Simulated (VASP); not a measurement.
Calculation: PBE GGA, VASP's PBE PAW potentials (set 64) (plane waves; VASP 6.6.1).

VASP ran on this input.

File KPOINTS:
```
Automatic mesh
0
Gamma
9 9 9
0 0 0
```

### POSCAR
```
Bi
1
    4.2270570000    -2.3084420000     0.0000000000
    4.2270570000     2.3084420000     0.0000000000
    2.9663910000     0.0000000000     3.7943960000
Bi
2
Direct
  0.2408900000   0.2365910000   0.2309210000
  0.7591100000   0.7634090000   0.7690790000
```

INCAR:
```
! general
SYSTEM  = Bi
PREC    = Accurate
ENCUT   = 300
LREAL   = .False.
LASPH   = .True.

! electronic loop
EDIFF   = 1E-6
NELM    = 100
ALGO    = Normal
LMAXMIX = 4

! smearing
ISMEAR  = 0
SIGMA   = 0.272

! functional
GGA     = PE

! ions
ISIF    = 2

! output
LWAVE   = .False.
LCHARG  = .False.
```

POTCAR, in this order: Bi_d (PBE.64 set). Program: vasp_std.

At this cut-off the stress carries a Pulay error, which pulls relaxed volumes low. Unless said otherwise, spin-orbit coupling is left out, though it shifts the bands of the heavy elements here.

**Question.** Predict the energy per atom (σ→0), pressure, largest force, band gap (on the k-mesh).

**Answer.** 
```
Property                                                     Value
------------------------  ----------------------------------------
energy per atom (σ→0)                               -3886 meV/atom
band gap (on the k-mesh)  none (metal, semimetal or under 0.01 eV)
pressure                                                 -1.23 GPa
largest force                                           0.188 eV/Å
```

File OSZICAR:
```
...
DAV:   5    -0.777584601690E+01   -0.22282E-01   -0.22281E-01 19187   0.416E+00    0.985E-01
DAV:   6    -0.777568601410E+01    0.16000E-03   -0.14443E-02 16318   0.129E+00    0.611E-01
DAV:   7    -0.777644653960E+01   -0.76053E-03   -0.10500E-02 14836   0.113E+00    0.886E-02
DAV:   8    -0.777660585034E+01   -0.15931E-03   -0.11227E-03 14958   0.368E-01    0.262E-02
DAV:   9    -0.777663642928E+01   -0.30579E-04   -0.74771E-05 18201   0.846E-02    0.101E-02
DAV:  10    -0.777663541050E+01    0.10188E-05   -0.72794E-06 11924   0.300E-02    0.225E-03
DAV:  11    -0.777663573568E+01   -0.32518E-06   -0.91439E-07  9195   0.774E-03
   1 F= -.77766357E+01 E0= -.77712735E+01  d E =-.107245E-01
```

The structure is a typed Bi crystal. The cell was not relaxed at this level, atoms are displaced from their ideal sites.
